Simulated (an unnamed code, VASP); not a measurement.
**Cross-check of Ti3C2O2 between VASP and the unnamed code**

One calculation is typed for both programs; each brings its own data sets. How far apart do they land? The cell is taken from a series of runs on this material, whose earlier steps may have relaxed, scaled, displaced or heated it; both programs get it as it stands.

Main program and level: unnamed code; plane waves, with VASP 6.6.1 beside it; PBE.

## (1) The structure

The cell holds 133 atoms: 57 Ti, 38 C and 38 O. Its edges and angles: a = 13.251 Å, b = 13.251 Å, c = 28.520 Å, α = 90.0°, β = 90.0°, γ = 120.0°. It derives from Ti3C2O2 (Ti3C2O2 MXene). Vacuum lies along c.

## (2) the unnamed code: single point, PBE

The unnamed code runs on its default PAW (the set named soft_2) files.

A single point takes one fixed geometry, so differences don't come from the geometry; what else differs is listed under the comparison.

input.yaml reads:

```yaml
crystal:
  lattice:
    - [13.2511, 0.0, 0.0]
    - [-6.62555, 11.47579, 0.0]
    - [0.0, 0.0, 28.52]
  atoms:
    - { symbol: Ti, position: [0.25968, 0.14484, 0.66734] }
    - { symbol: C, position: [0.11916, 0.02197, 0.71073] }
    - { symbol: C, position: [0.13694, 0.16258, 0.62398] }
    - { symbol: Ti, position: [0.13687, 0.16248, 0.75652] }
    - { symbol: Ti, position: [0.11899, 0.02217, 0.5785] }
    - { symbol: O, position: [0.2597, 0.14484, 0.78798] }
    - { symbol: O, position: [0.25951, 0.14447, 0.54723] }
    - { symbol: Ti, position: [0.3124, 0.56595, 0.66706] }
    - { symbol: C, position: [0.17201, 0.44324, 0.71059] }
    - { symbol: C, position: [0.18963, 0.58356, 0.62348] }
    - { symbol: Ti, position: [0.18955, 0.58343, 0.75623] }
    - { symbol: Ti, position: [0.17245, 0.44342, 0.57795] }
    - { symbol: O, position: [0.31227, 0.56604, 0.78791] }
    - { symbol: O, position: [0.31323, 0.56612, 0.54637] }
    - { symbol: Ti, position: [0.15441, 0.30291, 0.66727] }
    - { symbol: C, position: [0.01402, 0.18005, 0.71066] }
    - { symbol: C, position: [0.03188, 0.3207, 0.62363] }
    - { symbol: Ti, position: [0.0316, 0.32036, 0.75637] }
    - { symbol: Ti, position: [0.01435, 0.18055, 0.57826] }
    - { symbol: O, position: [0.15426, 0.30281, 0.78796] }
    - { symbol: O, position: [0.15551, 0.30332, 0.54695] }
    - { symbol: Ti, position: [0.99644, 0.03969, 0.6673] }
    - { symbol: C, position: [0.85603, 0.91676, 0.71057] }
    - { symbol: C, position: [0.87361, 0.05743, 0.62365] }
    - { symbol: Ti, position: [0.87355, 0.05711, 0.75636] }
    - { symbol: Ti, position: [0.85613, 0.91725, 0.57799] }
    - { symbol: O, position: [0.99632, 0.0395, 0.78796] }
    - { symbol: O, position: [0.99664, 0.04058, 0.54697] }
    - { symbol: Ti, position: [0.20692, 0.72369, 0.66704] }
    - { symbol: C, position: [0.06669, 0.60103, 0.71048] }
[... 97 atom lines left out ...]
    - { symbol: C, position: [0.32991, 0.70625, 0.71054] }
    - { symbol: C, position: [0.34723, 0.8463, 0.62356] }
    - { symbol: Ti, position: [0.34736, 0.84652, 0.75631] }
    - { symbol: Ti, position: [0.32979, 0.70609, 0.57775] }
    - { symbol: O, position: [0.4702, 0.82899, 0.78789] }
    - { symbol: O, position: [0.46991, 0.8286, 0.54616] }
kpoints:
  mp_grid: { grid: [3, 3, 1] }
hamiltonian:
  xc: pbe
scf:
  occupations: { method: gaussian, width: 0.05 }
output:
  forces: true
```

Command:

```bash
$ dft run input.yaml --threads 5 --pin off --max-ram 81920MiB --backend cuda --events-out ev --progress --plain --runs-dir out
```

Numbers of over 12 decimals in the logs are rounded to 6 here.

Log:

```text
Engine: dft, x86_64-unknown-linux-gnu
Pseudopotentials: kind: paw
Pseudopotential: Ti, paw, valence charge 12, recommended cutoff 420 eV (normal), Ti.paw
Pseudopotential: C, paw, valence charge 4, recommended cutoff 420 eV (normal), C.paw
Pseudopotential: O, paw, valence charge 6, recommended cutoff 420 eV (normal), O.paw
Functional definition: PBE
  parameter kappa = 0.804
  parameter beta = 0.066725
  exchange = pbe_x(kappa = kappa, mu = beta*pi^2/3)
  correlation = pbe_c(beta = beta)
GPU FFT provider: cuFFT
GPU libraries: cuBLAS 13.8.2, cuFFT 12.4.0, cuSOLVER 12.3.4
Crystal: 133 atoms, lattice volume = 4336.946 Å³
Basis set: ecut = 420 eV, 84779 PW (Γ), exchange–correlation on 180×180×384 points (8 copies of the dense FFT grid, shifted against one another)
Bands: 665, of which v1, the nominal top of the filled ones, is band 532 counted from 1 (531 counted from 0)
Symmetry: 1 space group operations
Space group: P1 (ITA 1), of the structure as read, at distance tolerance 1.6e-4 Å
k-points: 5 of 9 (time reversal used)
Non-local potential: Ti, projectors of the file, l = 0: 3, l = 1: 2, l = 2: 3, l = 3: 1
Non-local potential: C, projectors of the file, l = 0: 2, l = 1: 2, l = 2: 1
Non-local potential: O, projectors of the file, l = 0: 2, l = 1: 2, l = 2: 1
PAW form: soft (Blöchl's): semilocal exchange-correlation on the pseudo side does not see the compensation charge
PAW one-centre angular grid: Ti, 590 points (default); XC on 64 Gauss nodes
PAW one-centre angular grid: C, 110 points (default); XC on 64 Gauss nodes
PAW one-centre angular grid: O, 110 points (default); XC on 64 Gauss nodes
Initial density: superposition of atomic densities (neutral atoms: chi_scale 0, normalization atom), corrected by the library's trained network
Initial wavefunctions: pseudopotential atomic-orbital guess
GPU buffer pool allocated for 1555200 grid points (all kernels)
GPU transforms: local potential and band sums: pruned to the plane-wave sphere, on 90×90×192
Functional: x = pbe(κ = 0.804, μ = 0.219515), c = pbe(β = 0.066725)
SCF iter   1: F=—  HF=-173709.941250 eV  |F-HF|=—  |Δ(HF+E_count)|=         —  Δρ=5.03e-3  dr2=4.32e0  ethr=1.77e-3  ⟨swp⟩=6.2  Hψ=14151  notcnv=0  defer=179
preconditioner: auto → LDOS  [metal: Δε(μ)=0.044 eV  Ē_g=8.188 eV  σ=0.050 eV  W_gap=0.41  n_scr=732 (ndim 8)  ℏωp=13.9 eV  f_vac=0.667  D(μ)=22.87/eV (n_scr^D=68)  β→1.0]
SCF iter   2: F=—  HF=-173709.814138 eV  |F-HF|=—  |Δ(HF+E_count)|=   1.27e-1  Δρ=4.74e-3  dr2=2.94e0  ethr=4.06e-4  ⟨swp⟩=2.0  Hψ=4797  notcnv=0  defer=600
SCF iter   3: F=—  HF=-173709.524970 eV  |F-HF|=—  |Δ(HF+E_count)|=   2.89e-1  Δρ=1.21e-3  dr2=1.27e-1  ethr=2.77e-4  ⟨swp⟩=2.2  Hψ=3914  notcnv=0  defer=360
automatic band count: iteration 3 solves 617 bands in place of 665: the levels show a gap, and the empty bands left out lie too high to hold charge; the band table lists the bands solved (type scf.n_extra_bands for more)
SCF iter   4: F=—  HF=-173709.510782 eV  |F-HF|=—  |Δ(HF+E_count)|=   1.42e-2  Δρ=3.82e-4  dr2=6.76e-3  ethr=1.19e-5  ⟨swp⟩=4.6  Hψ=6974  notcnv=0  defer=597
automatic band count: iteration 4 solves 665 bands in place of 617: the levels no longer show a gap clear of their residuals, so the SCF keeps every band
SCF iter   5: F=—  HF=-173709.509975 eV  |F-HF|=—  |Δ(HF+E_count)|=   8.07e-4  Δρ=1.06e-4  dr2=5.31e-4  ethr=6.36e-7  ⟨swp⟩=3.0  Hψ=6371  notcnv=0  defer=597
SCF iter   6: F=—  HF=-173709.510073 eV  |F-HF|=—  |Δ(HF+E_count)|=   9.75e-5  Δρ=3.59e-5  dr2=7.01e-5  ethr=4.99e-8  ⟨swp⟩=2.0  Hψ=5104  notcnv=0  defer=597
SCF iter   7: F=—  HF=-173709.518771 eV  |F-HF|=—  |Δ(HF+E_count)|=   8.70e-3  Δρ=9.97e-6  dr2=3.41e-6  ethr=6.59e-9  ⟨swp⟩=4.0  Hψ=6443  notcnv=0  defer=597
SCF iter   8: F=—  HF=-173709.518779 eV  |F-HF|=—  |Δ(HF+E_count)|=   8.55e-6  Δρ=3.45e-6  dr2=4.13e-7  ethr=3.21e-10  ⟨swp⟩=2.0  Hψ=5104  notcnv=0  defer=597
SCF iter   9: F=-173709.518782 eV  HF=-173709.518781 eV  |F-HF|=9.32e-7  |Δ(HF+E_count)|=   1.15e-6  Δρ=1.07e-6  dr2=3.86e-8  ethr=9.40e-12  ⟨swp⟩=5.0  Hψ=11214  notcnv=0
SCF 1 converged in 9 iterations: F = -173709.518782 eV  dr2 = 3.86e-8
  greatest PAW one-centre occupation: 0.999 electrons in one spin orbital (limit 2), on the Ti atom at site 60 (counted from 0), in its partial waves of l = 0
SCF converged after 9 iterations
Free energy (F): -173709.518782 eV
Harris-Foulkes:  -173709.518781 eV  (|F-HF|=9.32e-7)
Internal energy: -173709.489262 eV  (E = F + TS)
E sigma→0 (E₀):  -173709.504022 eV
Entropy (-TS):   -0.029519 eV (-0.222 meV/atom)
Fermi energy:    0.055072 eV
--- Per-component energies (eV) ---
  E_band       = -21695.258821
  E_kinetic    = 25608.342932
  E_local      = -1671882.482845  (includes V_loc(G=0)·N_el)
  E_nonlocal   = 3090.257532
  E_hartree    = 822791.832999
  E_xc         = -10279.508929
  E_vxc        = -12918.480224  (∫ρ·V_xc dr)
  E_paw        = -69375.746776  (= ΣΔE_a)
  E_vpaw       = -11176.683201  (= ΣTr[D̂ρ^β])
  E_aug_tail   = 0.102532  (compensation charges beyond the density's cutoff)
  E_ewald      = 726337.713291
  E_smearing   = -0.029519  (= −TS)
  E_closure    = 0.000000  (closes the sum)
  Σ components = -173709.518782   (vs F -173709.518782, Δ=0.00e0)
--- Forces (eV/Å), atoms counted from 1 ---
  atom   1  Ti     0.00080603    -0.00110273     0.02898567
  atom   2  C      0.00571669     0.00828274     0.05662340
  atom   3  C     -0.00269953     0.00101827    -0.02423978
  atom   4  Ti    -0.00712975    -0.00585950     0.13925443
  atom   5  Ti     0.01362091    -0.00137682    -0.18292059
  atom   6  O     -0.00570592     0.00194577     0.07719788
  atom   7  O     -0.01217877     0.02659583    -0.23213182
  atom   8  Ti    -0.00007662     0.00340469     0.00700218
  atom   9  C      0.00445222    -0.00245699     0.05431353
  atom  10  C     -0.00673635    -0.00252310    -0.02021881
  atom  11  Ti    -0.01095648     0.00226124     0.16180281
  atom  12  Ti     0.01169543     0.00355574    -0.12111490
  atom  13  O      0.00792138    -0.00847773     0.06249040
  atom  14  O     -0.06658359    -0.02464311    -0.11425148
  atom  15  Ti     0.01587458     0.00250657     0.00950253
  atom  16  C      0.00456243     0.00113440     0.04922418
  atom  17  C     -0.00458623    -0.00560886    -0.02421260
  atom  18  Ti    -0.02007538     0.00399640     0.13975470
  atom  19  Ti     0.00404644    -0.00063750    -0.14470239
  atom  20  O      0.01247702    -0.00012636     0.07421659
  atom  21  O     -0.05398141    -0.04991440    -0.20445669
  atom  22  Ti    -0.00753339    -0.00252479     0.00828358
  atom  23  C      0.00570535     0.00723809     0.06317972
  atom  24  C      0.00793313    -0.00579880    -0.01869837
[...]
atom 126  O     -0.08757315     0.00108104    -0.16902646
  atom 127  Ti     0.00763787    -0.00094535     0.01906647
  atom 128  C     -0.01293711    -0.00499951     0.04590964
  atom 129  C     -0.00509921     0.00464695    -0.01440368
  atom 130  Ti     0.00856802    -0.00196230     0.16660796
  atom 131  Ti     0.00301113     0.00040742    -0.11886543
  atom 132  O     -0.00906407     0.00064783     0.05425677
  atom 133  O      0.00155477     0.03289444    -0.07451808
  max |Σ_I F_I| component: 4.04e-5 eV/Å
```

It took 14 s on 1 × NVIDIA H100 80GB HBM3 with 5 threads of AMD EPYC 7R13 (Zen 3), shared host; peak memory 3 GiB.

The column dr2 measures how far the density is from self-consistency, as an energy; F and HF (Harris–Foulkes) agree once it is small.

## (3) VASP: single point, PBE

The same cell, functional, mesh and smearing now go to VASP, with its own data sets.

Lines of VASP's logs that name or quote its potential files are left out.

INCAR reads:

```
SYSTEM = Ti3C2O2
PREC = Accurate
ENCUT = 520
EDIFF = 1E-06
NELM = 120
ISMEAR = 0
SIGMA = 0.05
LREAL = Auto
ALGO = Normal
GGA = PE
NBANDS = 625
LASPH = .TRUE.
LORBIT = 11
LWAVE = .FALSE.
LCHARG = .FALSE.
ISIF = 2
GGA_COMPAT = .FALSE.
```

POSCAR reads:

```
Ti3C2O2
1.0
   13.2511000000      0.0000000000      0.0000000000
   -6.6255500000     11.4757900000      0.0000000000
    0.0000000000      0.0000000000     28.5200000000
Ti C O
57 38 38
Direct
    0.2596800000      0.1448400000      0.6673400000
    0.1368700000      0.1624800000      0.7565200000
    0.1189900000      0.0221700000      0.5785000000
    0.3124000000      0.5659500000      0.6670600000
    0.1895500000      0.5834300000      0.7562300000
    0.1724500000      0.4434200000      0.5779500000
    0.1544100000      0.3029100000      0.6672700000
    0.0316000000      0.3203600000      0.7563700000
    0.0143500000      0.1805500000      0.5782600000
    0.9964400000      0.0396900000      0.6673000000
    0.8735500000      0.0571100000      0.7563600000
    0.8561300000      0.9172500000      0.5779900000
    0.2069200000      0.7236900000      0.6670400000
    0.0841900000      0.7412200000      0.7563000000
    0.0666300000      0.6011000000      0.5776100000
    0.0491400000      0.4607200000      0.6669300000
    0.9263100000      0.4781400000      0.7561900000
    0.9089600000      0.3381100000      0.5776100000
    0.8912300000      0.1975900000      0.6670900000
    0.7682800000      0.2149300000      0.7562600000
    0.7508300000      0.0748400000      0.5778000000
    0.1016300000      0.8816100000      0.6672600000
    0.9789500000      0.8992600000      0.7563900000
    0.9609600000      0.7589500000      0.5779000000
    0.9436900000      0.6184200000      0.6669300000
    0.8211400000      0.6361900000      0.7562300000
    0.8034400000      0.4956000000      0.5775100000
    0.7859800000      0.3553100000      0.6669300000
    0.6632400000      0.3729600000      0.7563000000
    0.6454500000      0.2320600000      0.5777500000
[... 97 atom lines left out ...]
    0.5755100000      0.6712500000      0.7878900000
    0.5757500000      0.6712500000      0.5462300000
    0.4177500000      0.4081400000      0.7879900000
    0.4182900000      0.4076200000      0.5467800000
    0.4702000000      0.8289900000      0.7878900000
    0.4699100000      0.8286000000      0.5461600000
```

KPOINTS reads:

```
Automatic mesh
0
Gamma
3 3 1
0 0 0
```

Potentials, in the order of the species: Ti_sv, C and O (PBE family, release 64).

Command:

```bash
$ export OMP_NUM_THREADS=4
$ mpirun -np 1 vasp_std
```

Log:

```text
[banner, memory and clock lines left out]
running    1 mpi-ranks, on    1 nodes
[...]
Offloading initialized ...    1 GPUs detected
[...]
LDA part: xc-table for (Slater+PW92), standard interpolation
 POSCAR, INCAR and KPOINTS ok, starting setup
[...]
entering main loop
       N       E                     dE             d eps       ncg     rms          rms(c)
DAV:   1     0.152786382861E+05    0.15279E+05   -0.53726E+05  7170   0.165E+03
DAV:   2     0.124840668324E+04   -0.14030E+05   -0.13638E+05  7315   0.520E+02
DAV:   3    -0.129007839994E+04   -0.25385E+04   -0.24937E+04  8775   0.213E+02
DAV:   4    -0.156128965220E+04   -0.27121E+03   -0.27071E+03  9092   0.643E+01
[...]
DAV:  34    -0.120976113279E+04   -0.17737E-05   -0.82621E-08  3796   0.415E-04    0.502E-04
DAV:  35    -0.120976113412E+04   -0.13218E-05   -0.54017E-08  3820   0.359E-04    0.209E-04
DAV:  36    -0.120976113495E+04   -0.83353E-06   -0.39145E-08  3740   0.285E-04
   1 F= -.12097611E+04 E0= -.12097462E+04  d E =-.298767E-01
```

Hardware: 1 × NVIDIA H100 80GB HBM3 (shared with other runs) with 1 MPI rank × 4 threads of AMD EPYC 7R13 (Zen 3), shared host.

From OUTCAR (step 3):

```text
  FREE ENERGIE OF THE ION-ELECTRON SYSTEM (eV)
  ---------------------------------------------------
  free  energy   TOTEN  =     -1209.7611349499 eV

  energy  without entropy=    -1209.7312582527  energy(sigma->0) =    -1209.74619660
```

## (4) Comparison

Known differences besides the potentials themselves: the cutoff is 420 eV in the unnamed code and 520 eV in VASP (PREC = Accurate, projectors in real space). Total energies have different zeros and are not compared.

Forces on 10 of the 133 atoms, those with the largest forces and the largest differences (eV/Å; atoms numbered as in POSCAR):

```
atom         unnamed x, y, z            VASP x, y, z
Ti23   -0.005, -0.017, 0.153   -0.018, -0.028, 0.093
 O97   -0.012, 0.027, -0.232   -0.012, 0.026, -0.285
O101  -0.054, -0.050, -0.204  -0.055, -0.052, -0.256
O103   0.045, -0.060, -0.201   0.047, -0.063, -0.253
O110    -0.005, 0.010, 0.067    -0.006, 0.008, 0.122
O111    0.060, 0.021, -0.192    0.062, 0.022, -0.245
O123   -0.036, 0.072, -0.162   -0.040, 0.077, -0.215
O125    0.029, 0.087, -0.167    0.031, 0.088, -0.219
O131   -0.088, 0.001, -0.169   -0.090, 0.005, -0.222
O132    -0.009, 0.001, 0.054    -0.010, 0.003, 0.109
```

The forces differ by 20 meV/Å r.m.s., which is 31.7 % of the r.m.s. force of 0.064 eV/Å (both taken over all components). Where the cell holds vacuum, a pressure given here is an average over it and none of the material.

## (5) What came out

- r.m.s. force difference (single point, PBE): 20 meV/Å

In words: The r.m.s. force difference is 20 meV/Å (single point, PBE), beyond the 12 meV/Å picked in this series as the mark of a large difference. What causes the difference of the single point, PBE pair stays open here. How closely two codes agree says nothing of how well the functional describes the real material.

[Lines on the potential files, build, host, timing and source positions are cut from VASP's logs without a mark.]

[Logs are printed without paths, hosts, clocks, repeated set-up lines and the standing remarks that a program may print on its own settings, such as how far it seeks lower states.]

[Hosts, paths, dates, database ids (printed as entryN), source tags and the programs' standing remarks are cut or masked in the printed files.]

[VASP runs that did not converge can be left out without a line of their own.]
